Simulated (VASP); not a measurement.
Method: vdW-DF2, VASP's PBE PAW potentials (set 64) (plane waves; VASP).

The input files of a VASP run:

KPOINTS:
```
Automatic mesh
0
Gamma
 10 10 10
```

### POSCAR
```
K
1
   -2.5590509881     2.5590509881     2.5590509881
    2.5590509881    -2.5590509881     2.5590509881
    2.5590509881     2.5590509881    -2.5590509881
K
1
Direct
  0.0000000000   0.0000000000   0.0000000000
```

**INCAR**
```
# general
SYSTEM   = K
PREC     = Accurate
ENCUT    = 520   # plane-wave cut-off (eV)
LREAL    = .False.   # projection in real space or not
LASPH    = .True.

# electronic loop
EDIFF    = 1E-7   # SCF stop (eV)
NELM     = 100
ALGO     = Normal

# smearing
ISMEAR   = 1
SIGMA    = 0.1   # width (eV)

# functional
GGA      = ML
LUSE_VDW = .True.
AGGAC    = 0.0
ZAB_VDW  = -1.8867

# ions
ISIF     = 2

# output
LWAVE    = .False.
LCHARG   = .False.
```

POTCAR, in this order: K_sv (PBE.64 set). Program: vasp_std.

The run wrote:

### OSZICAR
```
       N       E                     dE             d eps       ncg     rms          rms(c)
DAV:   1     0.492259454882E+02    0.49226E+02   -0.37418E+03   752   0.873E+02
DAV:   2     0.258776018181E+01   -0.46638E+02   -0.45980E+02   752   0.211E+02
DAV:   3     0.108496682964E+01   -0.15028E+01   -0.14973E+01  1272   0.361E+01
DAV:   4     0.104864734820E+01   -0.36319E-01   -0.36312E-01  1072   0.405E+00
DAV:   5     0.104818078607E+01   -0.46656E-03   -0.46655E-03  1344   0.338E-01    0.341E+00
DAV:   6     0.104873306483E+01    0.55228E-03   -0.12078E-03  1128   0.286E-01    0.209E+00
DAV:   7     0.104866279070E+01   -0.70274E-04   -0.29076E-03  1152   0.388E-01    0.575E-02
DAV:   8     0.104853424870E+01   -0.12854E-03   -0.30459E-04  1080   0.175E-01    0.116E-02
DAV:   9     0.104849877051E+01   -0.35478E-04   -0.51206E-05  1072   0.494E-02    0.758E-03
DAV:  10     0.104848192784E+01   -0.16843E-04   -0.41629E-05   920   0.464E-02    0.353E-03
DAV:  11     0.104847868538E+01   -0.32425E-05   -0.84755E-06  1096   0.225E-02    0.164E-03
DAV:  12     0.104847834205E+01   -0.34333E-06   -0.11285E-06  1104   0.763E-03    0.190E-04
DAV:  13     0.104847832009E+01   -0.21959E-07   -0.42598E-08  1168   0.155E-03
   1 F= 0.10484783E+01 E0= 0.10487800E+01  d E =-.904930E-03
```

File OUTCAR:
```
------------------------ aborting loop because EDIFF is reached ----------------------------------------
  FORCE on cell =-STRESS in cart. coord.  units (eV):
  Direction    XX          YY          ZZ          XY          YZ          ZX
  --------------------------------------------------------------------------------------
  Total        0.0589793      0.0589793      0.0589793     -0.0000000     -0.0000000      0.0000000
  in kB        1.4096569      1.4096569      1.4096569     -0.0000000     -0.0000000      0.0000000
  external PRESSURE =       1.4096569 kB  Pullay stress =       0.0000000 kB
  volume of cell :       67.03
      direct lattice vectors                 reciprocal lattice vectors
    -2.559050988  2.559050988  2.559050988     0.000000000  0.195384931  0.195384931
     2.559050988 -2.559050988  2.559050988     0.195384931  0.000000000  0.195384931
     2.559050988  2.559050988 -2.559050988     0.195384931  0.195384931  0.000000000
 POSITION                                       TOTAL-FORCE (eV/Angst)
 -----------------------------------------------------------------------------------
      0.00000      0.00000      0.00000         0.000000     -0.000000      0.000000
 -----------------------------------------------------------------------------------
    total drift:                               -0.000000     -0.000000      0.000000
  FREE ENERGIE OF THE ION-ELECTRON SYSTEM (eV)
  ---------------------------------------------------
  free  energy   TOTEN  =         1.0484783201 eV

  energy  without entropy=        1.0493832497  energy(sigma->0) =        1.04877996
```
(Selected blocks of OUTCAR.)

The compound is K in the bcc structure. This cell is one point of a volume scan, at 0.97 of the reference volume.
